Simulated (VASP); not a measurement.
Given:

```xyz
2
Lattice="3.0778 -1.7711 -0.1202 3.0778 1.7711 -0.1202 2.1731 0.0000 2.8110" Properties=species:S:1:pos:R:3 pbc="T T T"
As     2.0808     0.0000     0.6422
As     6.2480     0.0000     1.9285
```

All values below come from PBEsol GGA, VASP's PBE PAW potentials (set 64) (plane waves; VASP 6.6.1). Settings: 500 eV cut-off, 13×13×13 Γ-centred mesh, first-order Methfessel-Paxton smearing of 0.10 eV, potentials As.

Energy and stress use the plane-wave basis of the starting cell.

Task: The ions, cell shape and volume at an external pressure of 45.0 GPa are relaxed. Which structure does the run end with?

Result: 
```xyz
2
Lattice="3.0155 -1.7356 -0.1179 3.0155 1.7356 -0.1179 2.1290 0.0000 2.7545" Properties=species:S:1:pos:R:3 pbc="T T T"
As     2.0387     0.0000     0.6292
As     6.1213     0.0000     1.8893
```
Space group Pm-3m (221), at a tolerance of 0.03 Å.

Task: How do energy and volume change from the first to the last step?

Result: The energy (σ→0) changes by +216.4 meV/atom and the volume by -5.9 %, in 4 ionic steps.

The crystal is As in a rhombohedral a7 cell that has all but collapsed to simple cubic. The starting cell is already compressed, at about 30 GPa, and this run relaxes it under an external pressure of 45 GPa. Symmetry was kept, so distortions that lower it aren't found.
